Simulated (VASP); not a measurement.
Highest phonon frequency on the path of MgO (rock salt) against the volume, from finite displacements in a 3×3×3 supercell. Computed with LDA (Ceperley-Alder, Perdew-Zunger), VASP's LDA PAW potentials (set 64) (plane waves; VASP 6.6.1). The long-range dipole term is left out, so there is no LO-TO splitting near Γ. The supercell is small, so branches between its commensurate points are interpolated roughly. Fit ln ω as a straight line in ln V.

```csv
V (Å³/atom),ln(ω/cm⁻¹)
8.728,6.5280
8.906,6.5068
9.084,6.4863
9.262,6.4659
```

**Question.** Fit the rows as the text says and predict the value at 9.44.

**Answer.** The slope is -1.04, a Grüneisen parameter of 1.04 for this mode. The line misses the rows by up to 0.0001 and gives 6.4460 at 9.44. The run gave 6.4461, +0.0001 from the line.

Runs of the series that failed, ran out of time, didn't relax or are held back are left out.

The compound is MgO in the rock salt structure.
